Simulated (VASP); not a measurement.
A cell of CoPt (L1_0) near equilibrium:

```xyz
2
Lattice="2.6930 0.0000 0.0000 0.0000 2.6930 0.0000 0.0000 0.0000 3.7152" Properties=species:S:1:pos:R:3 pbc="T T T"
Co     0.0000     0.0000     0.0000
Pt     1.3465     1.3465     1.8576
```
Starting moments (μB, in the order of the record's atoms Co Pt): 1.9 0.4.

Computed with PBE GGA, VASP's PBE PAW potentials (set 64) (plane waves; VASP 6.6.1).

```
run               ΔE (meV/atom)    σxx    σyy    σzz  largest shear component, with its sign (GPa)  largest force (eV/Å)  moment (μB)
----------------  -------------  -----  -----  -----  --------------------------------------------  --------------------  -----------
as it is                    0.0   0.36   0.36   0.06                                          0.00                 0.000         2.28
after one change           37.7  16.25  16.25  15.05                                          0.00                 0.000         2.19
```
Stress is in GPa, positive when the cell is compressed.

Task: What was changed between the two runs?
(A) atom 2 (Pt) moved by 0.150 Å along z
(B) atom 2 (Pt) moved by -0.100 Å along x
(C) isotropic strain of -2.0 %
(D) biaxial strain of -3.0 % in the xz plane

Result: C, isotropic strain of -2.0 %

The compound is CoPt in the L1_0 structure. The spin order is the one that the start imposed; others were not tried in this run.
